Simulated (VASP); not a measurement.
CdF2 (fluorite) is relaxed at rising pressure, each step from the one before. Symmetry mostly holds the structure type, and other phases were not tried. The mesh follows the cell, and a change of mesh leaves a small step in the series.

Input:

```xyz
3
Lattice="0.0000 2.6960 2.6960 2.6960 0.0000 2.6960 2.6960 2.6960 0.0000" Properties=species:S:1:pos:R:3 pbc="T T T"
Cd     0.0000     0.0000     0.0000
F      1.3480     1.3480     1.3480
F      4.0440     4.0440     4.0440
```

The numbers are results of PBEsol GGA, VASP's PBE PAW potentials (set 64) (plane waves; VASP), not measurements. Settings: 620 eV cut-off, 7×7×7 Γ-centred mesh, Gaussian smearing of 0.050 eV, potentials Cd F.

```tsv
P (GPa)	V (Å³/atom)	H − H(0) (eV/atom)	space group	k-mesh
0	13.06	0.000	Fm-3m	7×7×7
5	…	…	Fm-3m	7×7×7
10	…	…	Fm-3m	7×7×7
20	11.47	1.525	Fm-3m	7×7×7
30	10.96	2.226	Fm-3m	8×8×8
45	10.37	3.226	Fm-3m	8×8×8
```

Question: Complete the blanks.

Answer: 
- 10, V (Å³/atom): 12.12
- 10, H − H(0) (eV/atom): 0.787
- 5, V (Å³/atom): 12.54
- 5, H − H(0) (eV/atom): 0.401

Pressures at which the relaxation failed are left out.

The compound is CdF2 in the fluorite structure.
